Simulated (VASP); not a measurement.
A convergence study with VASP on PbTe (rock salt): a few settings are varied, all else stays as given below, so the limit is that of these other settings. The cell's lengths are 1 % over those of the tabulated start and one atom is moved, so it is off equilibrium.

```
PbTe
1.0
    0.00000     3.26230     3.26230
    3.26230     0.00000     3.26230
    3.26230     3.26230     0.00000
Te Pb
1 1
Direct
  0.50000   0.50000   0.50000
  0.99071   0.00929   0.00929
```

Calculation: PBE GGA, VASP's PBE PAW potentials (set 64) (plane waves; VASP 6.6.1). The last row used: ADDGRID = .TRUE., 500 eV cut-off, 8×8×8 Γ-centred mesh, Gaussian smearing of 0.050 eV, potentials Te Pb_d.

Gaps are read on the run's mesh, which can miss a band edge. They leave out spin–orbit coupling, which would narrow the gap of PbTe strongly.

```
setting                                         E (eV/atom)  pressure (GPa)  gap on the mesh (eV)  plane waves
----------------------------------------------  -----------  --------------  --------------------  -----------
ADDGRID = unset, ENCUT = 200, PREC = Low            -3.7028           -9.06                 0.822          459
ADDGRID = unset, ENCUT = 200, PREC = Normal         -3.7020           -9.07                 0.822          459
ADDGRID = .TRUE., ENCUT = 200, PREC = Normal        -3.7018           -9.08                 0.822          459
ADDGRID = .TRUE., ENCUT = 200, PREC = Accurate          ___             ___                 0.822          459
ADDGRID = unset, ENCUT = 300, PREC = Low                ___             ___                 0.813          869
ADDGRID = unset, ENCUT = 300, PREC = Normal         -3.7584            0.56                 0.813          869
ADDGRID = .TRUE., ENCUT = 300, PREC = Normal        -3.7584            0.56                 0.813          869
ADDGRID = .TRUE., ENCUT = 300, PREC = Accurate      -3.7584            0.56                 0.813          869
ADDGRID = unset, ENCUT = 400, PREC = Low            -3.7605            0.84                 0.812         1283
ADDGRID = unset, ENCUT = 400, PREC = Normal         -3.7594            0.82                 0.812         1283
ADDGRID = .TRUE., ENCUT = 400, PREC = Normal        -3.7593            0.82                 0.812         1283
ADDGRID = .TRUE., ENCUT = 400, PREC = Accurate      -3.7593            0.82                 0.812         1283
ADDGRID = unset, ENCUT = 500, PREC = Low            -3.7597            0.84                 0.812         1807
ADDGRID = unset, ENCUT = 500, PREC = Normal         -3.7594            0.84                 0.812         1807
ADDGRID = .TRUE., ENCUT = 500, PREC = Normal        -3.7594            0.84                 0.812         1807
ADDGRID = .TRUE., ENCUT = 500, PREC = Accurate      -3.7594            0.84                 0.812         1807
```

**Question.** Some entries are withheld; supply them.

**Answer.** 
- ADDGRID = unset, ENCUT = 300, PREC = Low, E (eV/atom): -3.7596
- ADDGRID = unset, ENCUT = 300, PREC = Low, pressure (GPa): 0.57
- ADDGRID = .TRUE., ENCUT = 200, PREC = Accurate, E (eV/atom): -3.6978
- ADDGRID = .TRUE., ENCUT = 200, PREC = Accurate, pressure (GPa): -9.10

Left out are rungs that failed or repeat a setting and relaxations that didn't move; long series are thinned to 24 rows.

The compound is PbTe in the rock salt structure. The cell was not relaxed at this level, it is distorted from the ideal structure.
